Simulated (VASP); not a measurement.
# LaBi (Fm-3m) in VASP: a series of runs, part 2 of 2

VASP 6.6.1. Earlier steps stand in the parts before.

## (3) Single point, LDA

This run uses another cell than the first one, of 34.36 Å³/atom.

The input, INCAR:

```
PREC     = Accurate       # precision mode
ENCUT    = 500            # plane-wave cutoff, eV
EDIFF    = 1E-6           # SCF threshold, eV
ISMEAR   = -1             # smearing method
SIGMA    = 0.1            # smearing width, eV
LREAL    = F              # projectors in reciprocal space
LASPH    = T              # aspherical terms in the spheres
NELM     = 200            # most SCF steps
ALGO     = Normal         # electronic algorithm
ISIF     = 2              # what is computed and relaxed
LWAVE    = F              # write WAVECAR
LCHARG   = F              # write CHGCAR
NBANDS   = 20             # bands
GGA_COMPAT= F            
LMAXMIX  = 6              # l up to which the mixer works
```

The input, KPOINTS:

```
Automatic mesh
0
Gamma
  6 6 6
```

The input, POSCAR:

```
LaBi
1.0
    0.0000000000      3.2511315783      3.2511315783
    3.2511315783      0.0000000000      3.2511315783
    3.2511315783      3.2511315783      0.0000000000
La Bi
1 1
Direct
    0.0000000000      0.0000000000      0.0000000000
    0.5000000000      0.5000000000      0.5000000000
```

Potentials or basis: VASP PAW LDA potentials, release 64 (La, Bi_d).

On the command line:

```console
$ cat potpaw_LDA.64/La/POTCAR potpaw_LDA.64/Bi_d/POTCAR > POTCAR
$ mpirun -np 1 vasp_std > vasp.out
```

OUTCAR:

```text
PREC = Accurate
   ENCUT = 500
   EDIFF = 1E-6
   ISMEAR = -1
   LREAL = F
   LASPH = T
   NELM = 200
   ISIF = 2

 ion  position               nearest neighbor table
   1  0.000  0.000  0.000-   2 3.25   2 3.25   2 3.25   2 3.25   2 3.25   2 3.25
   2  0.500  0.500  0.500-   1 3.25   1 3.25   1 3.25   1 3.25   1 3.25   1 3.25

  LATTYP: Found a face centered cubic cell.
 ALAT       =     6.5022631566

  Lattice vectors:

 A1 = (   0.0000000000,   3.2511315783,   3.2511315783)
 A2 = (   3.2511315783,   0.0000000000,   3.2511315783)
 A3 = (   3.2511315783,   3.2511315783,   0.0000000000)

Analysis of symmetry for initial positions (statically):
=====================================================================
 Subroutine PRICEL returns:
 Original cell was already a primitive cell.

 Routine SETGRP: Setting up the symmetry group for a
 face centered cubic supercell.

 Subroutine GETGRP returns: Found 48 space group operations
 (whereof 48 operations were pure point group operations)
 out of a pool of 48 trial point group operations.

[... 148 lines left out ...]
  ---------------------------------------------------
  free energy    TOTEN  =       -12.29572887 eV

  energy without entropy =      -12.28014386  energy(sigma->0) =      -12.28793636

 E-fermi :   6.9801     XC(G=0):  -9.9419

 val. band max:        6.9637882898   @ k =   0.3333   0.3333   0.0000
 cond. band min:       7.2491486068   @ k =   0.0000   0.0000   0.0000
 fundamental gap:      0.2853603170
 Fermi energy:         6.9801353396

 k-point     1 :       0.0000    0.0000    0.0000
  band No.  band energies     occupation
      1     -25.4753      2.00000
      2     -14.6685      2.00000
      3     -14.6685      2.00000
      4     -14.6100      2.00000
      5     -14.6100      2.00000
      6     -14.6100      2.00000
[... 357 lines left out ...]
     19       9.0763      0.00000
     20       9.1524      0.00000

------------------------ aborting loop because EDIFF is reached ----------------------------------------

  FORCE on cell =-STRESS in cart. coord.  units (eV):
  Direction    XX          YY          ZZ          XY          YZ          ZX
  --------------------------------------------------------------------------------------
  -------------------------------------------------------------------------------------
  Total        0.0060705      0.0060705      0.0060705      0.0000000      0.0000000      0.0000000
  in kB        0.1415141      0.1415141      0.1415141      0.0000000      0.0000000      0.0000000
  external PRESSURE =       0.1415141 kB  Pullay stress =       0.0000000 kB

 VOLUME and BASIS-vectors are now :
 -----------------------------------------------------------------------------
  energy-cutoff  :      500.00
  volume of cell :       68.73
      direct lattice vectors                 reciprocal lattice vectors
     0.000000000  3.251131578  3.251131578    -0.153792607  0.153792607  0.153792607
     3.251131578  0.000000000  3.251131578     0.153792607 -0.153792607  0.153792607
     3.251131578  3.251131578  0.000000000     0.153792607  0.153792607 -0.153792607

 POSITION                                       TOTAL-FORCE (eV/Angst)
 -----------------------------------------------------------------------------------
      0.00000      0.00000      0.00000         0.000000     -0.000000     -0.000000
      3.25113      3.25113      3.25113        -0.000000      0.000000      0.000000
 -----------------------------------------------------------------------------------
    total drift:                                0.000000      0.000000      0.000000

  FREE ENERGIE OF THE ION-ELECTRON SYSTEM (eV)
  ---------------------------------------------------
  free  energy   TOTEN  =       -12.2957288700 eV

  energy  without entropy=      -12.2801438567  energy(sigma->0) =      -12.28793636
```

stdout:

```text
POSCAR found type information on POSCAR LaBi
 POSCAR found :  2 types and       2 ions
 scaLAPACK will be used
 LDA part: xc-table for (Slater(with rela. corr.)+CA(PZ))
 , standard interpolation
 POSCAR, INCAR and KPOINTS ok, starting setup
 FFT: planning ... GRIDC
 FFT: planning ... GRID_SOFT
 FFT: planning ... GRID
 WAVECAR not read
 entering main loop
```

Wall time 25 s (1 thread of Intel Xeon 8481C, shared host); peak memory 0.19 GiB.

Results:

```
Free energy            : -12.2957 eV
Pressure               : 0.0 GPa
Band gap on the k mesh : zero (bands 13 and 14 overlap by 0.50 eV)
```

Caveat: spin-orbit coupling is left out, which moves the levels of the heavy elements.

## (4) Relaxation of cell and atoms, LDA

The input, INCAR:

```
SYSTEM = LaBi
ALGO = Normal ; EDIFF = 1E-7
EDIFFG = -0.02 ; ENCUT = 500
GGA_COMPAT = .FALSE. ; IBRION = 2
ISIF = 3 ; ISMEAR = -1
LASPH = .TRUE. ; LCHARG = .FALSE.
LMAXMIX = 6 ; LREAL = .FALSE.
LWAVE = .FALSE. ; NELM = 200
NELMIN = 4 ; NSW = 50
PREC = Accurate ; SIGMA = 0.1
```

The input, KPOINTS:

```
k-points
0
G
  6 6 6
  0 0 0
```

The input, POSCAR:

```
LaBi
1.0
    0.0000000000      3.2850000000      3.2850000000
    3.2850000000      0.0000000000      3.2850000000
    3.2850000000      3.2850000000      0.0000000000
La Bi
1 1
Direct
    0.0000000000      0.0000000000      0.0000000000
    0.5000000000      0.5000000000      0.5000000000
```

Potentials or basis: VASP PAW LDA potentials, release 64 (La, Bi_d).

On the command line:

```console
$ cat potpaw_LDA.64/La/POTCAR potpaw_LDA.64/Bi_d/POTCAR > POTCAR
$ mpirun -np 1 vasp_std > vasp.out
```

OUTCAR:

```text
SYSTEM = LaBi
   EDIFF = 1E-7
   EDIFFG = -0.02
   ENCUT = 500
   IBRION = 2
   ISIF = 3
   ISMEAR = -1
   LASPH = .TRUE.
   LREAL = .FALSE.
   NELM = 200
   NELMIN = 4
   NSW = 50
   PREC = Accurate

 ion  position               nearest neighbor table
   1  0.000  0.000  0.000-   2 3.29   2 3.29   2 3.29   2 3.29   2 3.29   2 3.29
   2  0.500  0.500  0.500-   1 3.29   1 3.29   1 3.29   1 3.29   1 3.29   1 3.29

  LATTYP: Found a face centered cubic cell.
 ALAT       =     6.5700000000

  Lattice vectors:

 A1 = (   0.0000000000,   3.2850000000,   3.2850000000)
 A2 = (   3.2850000000,   0.0000000000,   3.2850000000)
 A3 = (   3.2850000000,   3.2850000000,   0.0000000000)

Analysis of symmetry for initial positions (statically):
=====================================================================
 Subroutine PRICEL returns:
 Original cell was already a primitive cell.

 Routine SETGRP: Setting up the symmetry group for a
[... 202 lines left out ...]
 fundamental gap:      0.3331391934
 Fermi energy:         7.1919585854

 k-point     1 :       0.0000    0.0000    0.0000
  band No.  band energies     occupation
      1     -25.1934      2.00000
      2     -14.4744      2.00000
      3     -14.4744      2.00000
      4     -14.4125      2.00000
      5     -14.4125      2.00000
      6     -14.4125      2.00000
[... 344 lines left out ...]
--------------------------------------- Ionic step        3  -------------------------------------------

 number of electron      25.9999995 magnetization

 Free energy of the ion-electron system (eV)
  ---------------------------------------------------
  ext. energy  EPLUGINS =         0.00000000
  ---------------------------------------------------
  free energy    TOTEN  =       -12.29631958 eV

  energy without entropy =      -12.28074248  energy(sigma->0) =      -12.28853103

 E-fermi :   6.9768     XC(G=0):  -9.9404

 val. band max:        6.9608786607   @ k =   0.3333   0.3333   0.0000
 cond. band min:       7.2454574923   @ k =   0.0000   0.0000   0.0000
 fundamental gap:      0.2845788316
 Fermi energy:         6.9768056727

 k-point     1 :       0.0000    0.0000    0.0000
  band No.  band energies     occupation
      1     -25.4797      2.00000
      2     -14.6712      2.00000
      3     -14.6712      2.00000
      4     -14.6128      2.00000
      5     -14.6128      2.00000
      6     -14.6128      2.00000
[... 338 lines left out ...]
  FREE ENERGIE OF THE ION-ELECTRON SYSTEM (eV)
  ---------------------------------------------------
  free  energy   TOTEN  =       -12.2963195805 eV

  energy  without entropy=      -12.2807424772  energy(sigma->0) =      -12.28853103

 reached required accuracy - stopping structural energy minimisation
```

CONTCAR:

```text
LaBi
   1.00000000000000
     0.0000000000000000    3.2514961330188368    3.2514961330188368
     3.2514961330188368   -0.0000000000000000    3.2514961330188368
     3.2514961330188368    3.2514961330188368    0.0000000000000000
  La              Bi
     1     1
Direct
     0.0000000000000000    0.0000000000000000    0.0000000000000000
     0.5000000000000000    0.5000000000000000    0.5000000000000000

  0.00000000E+00  0.00000000E+00  0.00000000E+00
  0.00000000E+00  0.00000000E+00  0.00000000E+00
```

Run time: 33 s. Hardware: 1 thread of Intel Xeon 8481C, shared host; peak memory 0.19 GiB.

Results:

| Property | Result |
| --- | --- |
| Free energy | -12.2963 eV |
| Relaxed volume | 34.38 Å³/atom |
| Relaxed cell | a = 4.598 Å, b = 4.598 Å, c = 4.598 Å, α = 60.00°, β = 60.00°, γ = 60.00° |
| Space group after relaxing (to 0.1 Å) | Fm-3m (No. 225) |
| Energy gained by relaxing | 5.6 meV/atom |
| Ionic steps | 3 |
| Pressure after relaxing | 0.0 GPa |
| Band gap on the k mesh | zero (bands 13 and 14 overlap by 0.50 eV) |

The path:
```
step  energy change (eV)  largest force (eV/Å)  pressure (GPa)  volume (Å³)
   1              0.0000                0.0000           -1.63        70.90
   2             -0.0054                0.0000            1.29        67.26
   3             -0.0112                0.0000           -0.01        68.75
```

Final structure:
```
CELL_PARAMETERS angstrom
0.00000 3.25150 3.25150
3.25150 0.00000 3.25150
3.25150 3.25150 0.00000
ATOMIC_POSITIONS crystal
La 0.00000 0.00000 0.00000
Bi 0.50000 0.50000 0.50000
```

Caveat: spin-orbit coupling is left out, which moves the levels of the heavy elements.

## (5) The runs side by side

| task | cell | gap on the mesh (eV) | pressure (GPa) |
| --- | --- | --- | --- |
| relaxation of cell and atoms | relaxed to 20 GPa from a = 4.646 Å, angles 60.0°, 2 atoms | none | 20.0 |
| single point | a = 4.598 Å, angles 60.0°, 2 atoms | none | 0.0 |
| relaxation of cell and atoms | relaxed from a = 4.646 Å, angles 60.0°, 2 atoms | none | 0.0 |

Alike in all rows: level LDA; potentials or basis VASP PAW LDA potentials, release 64 (La, Bi_d); no spin polarisation; k mesh 6 × 6 × 6; cutoff (eV) 500; smearing fermi-dirac 0.1 eV.

Caveats: spin-orbit coupling is left out, which moves the levels of the heavy elements; the cell is relaxed towards a set pressure, so the run minimises the enthalpy, not the energy (at least some runs); the volume moved by over 15 % at a fixed basis, so the end points are rough (at least some runs).

Total energies depend on the potentials used, so only differences within one code and one set of settings carry meaning.

The gap in the log of VASP goes by the Fermi energy; the results here count the filled bands.